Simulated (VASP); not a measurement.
# Cu8Pb in VASP: relaxation of the atoms with LDA

Aim: the relaxation of the atoms of Cu8Pb with LDA.

Program: VASP 6.6.1. These are calculated values, not measurements. Logs are shortened: lines on timing, memory, paths and dates and some standing lists are left out, and cuts for length are marked.

## (1) The cell of the first run

The cell holds a slab with vacuum, 9 atoms: a = 2.553 Å, b = 2.553 Å, c = 34.674 Å, α = 90.00°, β = 90.00°, γ = 60.00°.

## (2) Relaxation of the atoms, LDA

Contents of INCAR:

```
SYSTEM = Cu8Pb
PREC = Accurate ; ENCUT = 520
EDIFF = 1E-7 ; ISMEAR = -1
SIGMA = 0.1 ; LREAL = .FALSE.
LASPH = .TRUE. ; NELM = 60
ALGO = Normal ; ISIF = 2
LWAVE = .FALSE. ; LCHARG = .FALSE.
LDIPOL = .TRUE. ; IDIPOL = 3
DIPOL = 0.5 0.5 0.500 ; IBRION = 2
NSW = 80 ; EDIFFG = -0.01
KPAR = 4
```

Contents of KPOINTS:

```
regular mesh
0
G
  18 18 1
  0 0 0
```

Contents of POSCAR:

```
Cu8Pb
1.0
    2.5526554801      0.0000000000      0.0000000000
    1.2763277400      2.2106644929      0.0000000000
    0.0000000000      0.0000000000     34.6738757742
Cu Pb
8 1
Selective dynamics
Direct
    0.3333333333      0.3333333333      0.2595614075  T T T
    0.6666666667      0.6666666667      0.3196710556  T T T
    0.0000000000      0.0000000000      0.3797807038  F F F
    0.3333333333      0.3333333333      0.4398903519  F F F
    0.6666666667      0.6666666667      0.5000000000  F F F
    0.0000000000      0.0000000000      0.5601096481  F F F
    0.3333333333      0.3333333333      0.6202192962  T T T
    0.6666666667      0.6666666667      0.6803289444  T T T
    0.0000000000      0.0000000000      0.7404385925  T T T
```

Potentials or basis: VASP PAW LDA potentials, release 64 (Cu, Pb_d).

Started as:

```console
cat potpaw_LDA.64/Cu/POTCAR potpaw_LDA.64/Pb_d/POTCAR > POTCAR
mpirun -np 4 vasp_std > vasp.out
```

OUTCAR:

```text
SYSTEM = Cu8Pb
   PREC = Accurate
   ENCUT = 520
   EDIFF = 1E-7
   ISMEAR = -1
   LREAL = .FALSE.
   LASPH = .TRUE.
   NELM = 60
   ISIF = 2
   IBRION = 2
   NSW = 80
   EDIFFG = -0.01

 ion  position               nearest neighbor table
   1  0.333  0.333  0.260-   2 2.55   2 2.55   2 2.55
   2  0.667  0.667  0.320-   1 2.55   1 2.55   1 2.55   3 2.55   3 2.55   3 2.55
   3  0.000  0.000  0.380-   4 2.55   4 2.55   4 2.55   2 2.55   2 2.55   2 2.55
   4  0.333  0.333  0.440-   3 2.55   5 2.55   5 2.55   3 2.55   3 2.55   5 2.55
   5  0.667  0.667  0.500-   6 2.55   4 2.55   4 2.55   6 2.55   6 2.55   4 2.55
   6  0.000  0.000  0.560-   7 2.55   5 2.55   7 2.55   5 2.55   7 2.55   5 2.55
   7  0.333  0.333  0.620-   6 2.55   6 2.55   6 2.55   8 2.55   8 2.55   8 2.55
   8  0.667  0.667  0.680-   9 2.55   9 2.55   9 2.55   7 2.55   7 2.55   7 2.55
   9  0.000  0.000  0.740-   8 2.55   8 2.55   8 2.55

  LATTYP: Found a hexagonal cell.
 ALAT       =     2.5526554801
 C/A-ratio  =    13.5834530138

  Lattice vectors:

 A1 = (  -1.2763277400,  -2.2106644929,   0.0000000000)
 A2 = (   2.5526554801,   0.0000000000,   0.0000000000)
 A3 = (   0.0000000000,   0.0000000000,  34.6738757742)

Analysis of symmetry for initial positions (statically):
=====================================================================
 Subroutine PRICEL returns:
 Original cell was already a primitive cell.

 Routine SETGRP: Setting up the symmetry group for a
 hexagonal supercell.

 Subroutine GETGRP returns: Found  6 space group operations
 (whereof  6 operations were pure point group operations)
 out of a pool of 24 trial point group operations.

The static configuration has the point symmetry C_3v.

Analysis of symmetry for dynamics (positions and initial velocities):
=====================================================================
 Subroutine PRICEL returns:
 Original cell was already a primitive cell.

 Routine SETGRP: Setting up the symmetry group for a
 hexagonal supercell.

 Subroutine GETGRP returns: Found  6 space group operations
 (whereof  6 operations were pure point group operations)
 out of a pool of 24 trial point group operations.

The dynamic configuration has the point symmetry C_3v.

Analysis of constrained symmetry for selective dynamics:
=====================================================================
 Subroutine PRICEL returns:
 Original cell was already a primitive cell.
[... 149 lines left out ...]
   AEXX    =    0.0000 exact exchange contribution
   IVDW    =     0    specifies the selected vdW correction
   LEPSILON=     F    determine dielectric tensor
   LRPA    =     F    only Hartree local field effects (RPA)
 conjugate gradient relaxation of ions
 non-spin polarized calculation
  energy-cutoff  :      520.00
  volume of cell :      195.67
 maximum number of plane-waves:      5301
   NGX =  9   NGY =  9   NGZ =129

 dipolmoment           0.000000      0.000000      0.002445 electrons x Angstroem

--------------------------------------- Ionic step        1  -------------------------------------------

 number of electron     101.9999995 magnetization

 Free energy of the ion-electron system (eV)
  ---------------------------------------------------
  ext. energy  EPLUGINS =         0.00000000
  ---------------------------------------------------
  free energy    TOTEN  =       -36.38093785 eV

  energy without entropy =      -36.28362657  energy(sigma->0) =      -36.33228221

------------------------ aborting loop because EDIFF is reached ----------------------------------------

  FORCE on cell =-STRESS in cart. coord.  units (eV):
  Direction    XX          YY          ZZ          XY          YZ          ZX
  --------------------------------------------------------------------------------------
  -------------------------------------------------------------------------------------
  Total       16.4213670     16.4213670      0.2382236     -0.0000000      0.0000000      0.0000000
  in kB      134.4628957    134.4628957      1.9506434     -0.0000000      0.0000000      0.0000000
  external PRESSURE =      90.2921449 kB  Pullay stress =       0.0000000 kB
[... 110 lines left out ...]
  FREE ENERGIE OF THE ION-ELECTRON SYSTEM (eV)
  ---------------------------------------------------
  free  energy   TOTEN  =       -36.8806943585 eV

  energy  without entropy=      -36.7843140945  energy(sigma->0) =      -36.83250423

[... ionic steps 4 to 13 ...]

--------------------------------------- Ionic step       14  -------------------------------------------

 number of electron     102.0000010 magnetization

------------------------ aborting loop because EDIFF is reached ----------------------------------------
[... 81 lines left out ...]
--------------------------------------- Ionic step       16  -------------------------------------------

 number of electron     102.0000014 magnetization

 dipolmoment           0.000000      0.000000     -0.053863 electrons x Angstroem

 Free energy of the ion-electron system (eV)
  ---------------------------------------------------
  ext. energy  EPLUGINS =         0.00000000
  ---------------------------------------------------
  free energy    TOTEN  =       -36.98248646 eV

  energy without entropy =      -36.88772379  energy(sigma->0) =      -36.93510512

 E-fermi :   3.1800     XC(G=0):  -7.9320

 val. band max:        3.1745800941   @ k =  -0.4444   0.1111   0.0000
 cond. band min:       3.1845540614   @ k =   0.3889   0.1667   0.0000
 fundamental gap:      0.0099739673
 Fermi energy:         3.1800152248

 k-point     1 :       0.0000    0.0000    0.0000
  band No.  band energies     occupation
      1     -17.9770      2.00000
      2     -16.6663      2.00000
      3     -16.6663      2.00000
      4     -14.6606      2.00000
      5     -14.6606      2.00000
      6     -12.6217      2.00000
[... 1525 lines left out ...]
     60       8.8115      0.00000
     61       9.0795      0.00000

 [... further k-points ...]

------------------------ aborting loop because EDIFF is reached ----------------------------------------

 vacuum level on the upper side and lower side of the slab       (xc-potential included)        -0.900         0.799

  FORCE on cell =-STRESS in cart. coord.  units (eV):
  Direction    XX          YY          ZZ          XY          YZ          ZX
  --------------------------------------------------------------------------------------
  -------------------------------------------------------------------------------------
  Total       15.5154086     15.5154086     -2.4062938     -0.0000000     -0.0000000     -0.0000000
  in kB      127.0446467    127.0446467    -19.7034286     -0.0000000     -0.0000000     -0.0000000
  external PRESSURE =      78.1286216 kB  Pullay stress =       0.0000000 kB
[... 24 lines left out ...]
  FREE ENERGIE OF THE ION-ELECTRON SYSTEM (eV)
  ---------------------------------------------------
  free  energy   TOTEN  =       -36.9824864589 eV

  energy  without entropy=      -36.8877237861  energy(sigma->0) =      -36.93510512

 reached required accuracy - stopping structural energy minimisation

 vacuum level on the upper side and lower side of the slab         6.496         8.227
```

It took 53 min on 4 MPI ranks of Intel Xeon Platinum 8488C (Sapphire Rapids), shared host; peak memory 0.5 GiB.

Results:

* Free energy: -36.9825 eV
* Energy gained by relaxing: 66.8 meV/atom
* Ionic steps: 16
* Band gap on the k mesh: zero (bands 51 and 52 overlap by 4.98 eV)

Step by step:
| step | energy change (eV) | largest force on free atoms (eV/Å) | pressure (GPa) |
| --- | --- | --- | --- |
| 1 | 0.0000 | 3.0736 | 9.03 |
| 2 | -0.4710 | 0.7061 | 7.66 |
| 3 | -0.4998 | 1.0977 | 7.57 |
| 4 | -0.5036 | 0.9802 | 7.57 |
| 5 | -0.5544 | 0.4025 | 7.39 |
| 6 | -0.5709 | 0.2322 | 7.35 |
| 7 | -0.5793 | 0.1972 | 7.41 |
| 8 | -0.5920 | 0.1286 | 7.60 |
| 9 | -0.5924 | 0.1692 | 7.66 |
| 10 | -0.5973 | 0.1121 | 7.71 |
| 11 | -0.6002 | 0.1170 | 7.81 |
| 12 | -0.6012 | 0.0579 | 7.90 |
| 13 | -0.6014 | 0.0198 | 7.87 |
| 14 | -0.6014 | 0.0179 | 7.88 |
| 15 | -0.6015 | 0.0109 | 7.85 |
| 16 | -0.6015 | 0.0086 | 7.81 |

Final structure:
```yaml
crystal:
  lattice:
    - [2.55266, 0.00000, 0.00000]
    - [1.27633, 2.21066, 0.00000]
    - [0.00000, 0.00000, 34.67388]
  atoms:
    - { symbol: Cu, position: [0.33333, 0.33333, 0.26578] }
    - { symbol: Cu, position: [0.66667, 0.66667, 0.32258] }
    - { symbol: Cu, position: [0.00000, 0.00000, 0.37978] }
    - { symbol: Cu, position: [0.33333, 0.33333, 0.43989] }
    - { symbol: Cu, position: [0.66667, 0.66667, 0.50000] }
    - { symbol: Cu, position: [0.00000, 0.00000, 0.56011] }
    - { symbol: Cu, position: [0.33333, 0.33333, 0.61752] }
    - { symbol: Cu, position: [0.66667, 0.66667, 0.67482] }
    - { symbol: Pb, position: [0.00000, 0.00000, 0.74931] }
```

Caveat: spin-orbit coupling is left out, which moves the levels of the heavy elements.
